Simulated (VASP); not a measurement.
A run of VASP 6.6.1:

The input INCAR:

```
SYSTEM = GeCl2
PREC     = Accurate       ! precision mode
ENCUT    = 520            ! plane-wave cutoff, eV
EDIFF    = 1E-6           ! SCF threshold, eV
ISMEAR   = 0              ! smearing method
SIGMA    = 0.1            ! smearing width, eV
LREAL    = .FALSE.        ! projectors in reciprocal space
LASPH    = .TRUE.         ! aspherical terms in the spheres
NELM     = 100            ! most SCF steps
ALGO     = Normal         ! electronic algorithm
ISIF     = 2              ! what is computed and relaxed
LWAVE    = .FALSE.        ! write WAVECAR
LCHARG   = .FALSE.        ! write CHGCAR
LDIPOL   = .TRUE.       
IDIPOL   = 3            
DIPOL    = 0.5 0.5 0.500
GGA      = PE             ! functional
IVDW     = 12             ! dispersion correction
NBANDS   = 21             ! bands
```

Contents of KPOINTS:

```
regular mesh
0
G
  9 9 1
  0 0 0
```

POSCAR

```
GeCl2
1.0
    3.7889068407      0.0000000000      0.0000000000
   -1.8944534203      3.2812895766      0.0000000000
    0.0000000000      0.0000000000     32.0000000000
Ge Cl
1 2
Direct
    0.0000000000      0.0000000000      0.5000000000
    0.3333333333      0.6666666667      0.5521020807
    0.3333333333      0.6666666667      0.4478979193
```

Potentials or basis: VASP PAW PBE potentials, release 64 (Ge_d, Cl).

Launch:

```sh
$ cat potpaw_PBE.64/Ge_d/POTCAR potpaw_PBE.64/Cl/POTCAR > POTCAR
$ mpirun -np 1 vasp_std > vasp.out
```

Hardware: 1 thread of Intel(R) Xeon(R) Platinum 8488C (Sapphire Rapids), with other jobs on the host.

Problem. How long does it take, and how much memory?

Solution. Run time: 3.3 min on 1 thread of Intel(R) Xeon(R) Platinum 8488C (Sapphire Rapids) (shared host), peak memory 0.49 GiB. Counts: scf iterations 21, k points 12.
